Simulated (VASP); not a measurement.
These are PBE GGA, VASP's PBE PAW potentials (set 64) (plane waves; VASP) values and carry that method's errors.

VASP input:

INCAR:
```
# general
SYSTEM   = HfB2
PREC     = Accurate
ENCUT    = 520
LREAL    = .FALSE.
LASPH    = .TRUE.
KSPACING = 0.2
KGAMMA   = .TRUE.

# electronic loop
EDIFF    = 1E-6   # SCF stop (eV)
NELM     = 100   # most electronic steps
ALGO     = Normal
LMAXMIX  = 6   # l cut-off of mixed one-centre charges

# smearing
ISMEAR   = 1   # Methfessel-Paxton
SIGMA    = 0.1   # width (eV)

# functional
GGA      = PE

# ions
ISIF     = 2

# output
LWAVE    = .FALSE.
LCHARG   = .FALSE.
```

POSCAR:
```
HfB2
1
    1.5695010000    -2.7858320000     0.0000000000
    1.5695010000     2.7858320000     0.0000000000
    0.0000000000     0.0000000000     3.4233860000
Hf B
1 2
Direct
  0.0000000000   0.0000000000   0.0000000000
  0.3333330000   0.6666670000   0.5000000000
  0.6731810000   0.3398470000   0.5000000000
```

POTCAR, in this order: Hf_pv B (PBE.64 set). Program: vasp_std.

Output of the run:

### OUTCAR
```
 ion  position               nearest neighbor table
   1  0.000  0.000  0.000-   3 2.49   3 2.49   2 2.50   2 2.50   2 2.50   2 2.50   3 2.51   3 2.51
                             2 2.53   2 2.53   3 2.53   3 2.53
   2  0.333  0.667  0.500-   3 1.81   3 1.84   3 1.86   1 2.50   1 2.50   1 2.50   1 2.50   1 2.53
                             1 2.53
   3  0.673  0.340  0.500-   2 1.81   2 1.84   2 1.86   1 2.49   1 2.49   1 2.51   1 2.51   1 2.53
                             1 2.53
  LATTYP: Found a base centered orthorhombic cell.
 ALAT       =     3.1390020000
 B/A-ratio  =     1.7749794361
 C/A-ratio  =     1.0905969477
 Subroutine PRICEL returns:
 Original cell was already a primitive cell.
 Subroutine GETGRP returns: Found  2 space group operations
The static configuration has the point symmetry C_1h.
The dynamic configuration has the point symmetry C_1h.
 Subroutine INISYM returns: Found  2 space group operations
 Subroutine IBZKPT returns following result:
 Found    444 irreducible k-points:

 Following reciprocal coordinates:
            Coordinates               Weight
  0.000000  0.000000  0.000000      1.000000
  0.083333  0.000000  0.000000      2.000000
  0.000000  0.083333  0.000000      2.000000
...
```

### OSZICAR
```
       N       E                     dE             d eps       ncg     rms          rms(c)
DAV:   1     0.284553835230E+02    0.28455E+02   -0.84857E+03 10656   0.127E+03
DAV:   2    -0.268441446590E+02   -0.55300E+02   -0.51928E+02 13072   0.239E+02
DAV:   3    -0.286100712893E+02   -0.17659E+01   -0.17318E+01 14068   0.326E+01
DAV:   4    -0.286256066178E+02   -0.15535E-01   -0.15507E-01 12900   0.322E+00
DAV:   5    -0.286257910714E+02   -0.18445E-03   -0.18437E-03 13908   0.274E-01    0.529E+01
DAV:   6    -0.264803612794E+02    0.21454E+01   -0.50526E+00 12940   0.146E+01    0.383E+01
DAV:   7    -0.264385101234E+02    0.41851E-01   -0.16966E+00 13512   0.892E+00    0.111E+01
DAV:   8    -0.263696486137E+02    0.68862E-01   -0.50768E-01 12592   0.492E+00    0.180E+00
DAV:   9    -0.263647724743E+02    0.48761E-02   -0.34214E-02 12480   0.143E+00    0.230E-01
DAV:  10    -0.263647483801E+02    0.24094E-04   -0.86428E-04 13172   0.256E-01    0.378E-01
DAV:  11    -0.263647483198E+02    0.60368E-07   -0.96880E-05 13016   0.786E-02    0.168E-01
DAV:  12    -0.263647446840E+02    0.36358E-05   -0.78218E-06 13180   0.255E-02    0.259E-02
DAV:  13    -0.263647449012E+02   -0.21722E-06   -0.29875E-07  7444   0.570E-03
   1 F= -.26364745E+02 E0= -.26364771E+02  d E =0.768105E-04
```

OUTCAR:
```
------------------------ aborting loop because EDIFF is reached ----------------------------------------
  FORCE on cell =-STRESS in cart. coord.  units (eV):
  Direction    XX          YY          ZZ          XY          YZ          ZX
  --------------------------------------------------------------------------------------
  Total        0.3236973     -2.0476047      1.0514410      0.0408158      0.0000000      0.0000000
  in kB       17.3239638   -109.5858082     56.2720951      2.1844197      0.0000000      0.0000000
  external PRESSURE =     -11.9965831 kB  Pullay stress =       0.0000000 kB
  volume of cell :       29.94
      direct lattice vectors                 reciprocal lattice vectors
     1.569501000 -2.785832000  0.000000000     0.318572591 -0.179479595  0.000000000
     1.569501000  2.785832000  0.000000000     0.318572591  0.179479595  0.000000000
     0.000000000  0.000000000  3.423386000     0.000000000  0.000000000  0.292108456
 POSITION                                       TOTAL-FORCE (eV/Angst)
 -----------------------------------------------------------------------------------
      0.00000      0.00000      0.00000         0.148871      0.002091      0.000000
      1.56950      0.92861      1.71169         0.166444      0.084964      0.000000
      1.58995     -0.92861      1.71169        -0.315315     -0.087055      0.000000
 -----------------------------------------------------------------------------------
    total drift:                                0.000000      0.000001      0.000000
  FREE ENERGIE OF THE ION-ELECTRON SYSTEM (eV)
  ---------------------------------------------------
  free  energy   TOTEN  =       -26.3647449012 eV

  energy  without entropy=      -26.3648217117  energy(sigma->0) =      -26.36477050
```
(Selected blocks of OUTCAR.)

File OUTCAR:
```
 val. band max:        7.7244750113   @ k =  -0.0833   0.0833   0.3000

 cond. band min:       7.7346505050   @ k =  -0.0833   0.0833   0.4000


 Fermi energy:         7.7329736693

 k-point     1 :       0.0000    0.0000    0.0000
  band No.  band energies     occupation
      1     -22.9806      2.00000
      2     -22.5751      2.00000
      3     -22.5268      2.00000
      4      -6.0756      2.00000
      5       4.3729      2.00000
      6       4.6696      2.00000
      7       4.7918      2.00000
      8       5.0810      2.00000
      9      11.5106      0.00000
     10      11.6566      0.00000
     11      11.8725      0.00000
     12      12.3214      0.00000

 k-point     2 :       0.0833    0.0000    0.0000
  band No.  band energies     occupation
      1     -22.9726      2.00000
      2     -22.5993      2.00000
      3     -22.5644      2.00000
      4      -5.9263      2.00000
      5       4.0811      2.00000
      6       4.5563      2.00000
      7       4.9184      2.00000
      8       4.9506      2.00000
      9      11.1437      0.00000
     10      11.4257      0.00000
     11      11.4634      0.00000
     12      11.8465      0.00000

 k-point     3 :       0.0000    0.0833    0.0000
  band No.  band energies     occupation
      1     -22.9725      2.00000
      2     -22.6039      2.00000
      3     -22.5599      2.00000
      4      -5.9253      2.00000
      5       4.2273      2.00000
      6       4.4100      2.00000
      7       4.9041      2.00000
      8       4.9418      2.00000
      9      11.0700      0.00000
     10      11.4588      0.00000
     11      11.5913      0.00000
     12      11.8427      0.00000

 k-point     4 :       0.1667    0.0000    0.0000
  band No.  band energies     occupation
      1     -22.9505      2.00000
      2     -22.7225      2.00000
      3     -22.6074      2.00000
      4      -5.4947      2.00000
      5       3.1363      2.00000
      6       4.4938      2.00000
...
```

Unless said otherwise, spin-orbit coupling is left out, though it shifts the bands of the heavy elements here.

The compound is HfB2 in the AlB2 type structure. The cell was not relaxed at this level: it is strained away from the hexagonal shape, and atoms are displaced from their ideal sites. HfB2 is a metal; the tiny gap between the printed band edges only reflects the finite k-mesh. The run is one of a series of settings (KGAMMA = .TRUE., KSPACING = 0.2, KPOINTS file removed against the base run), some of them coarse on purpose.
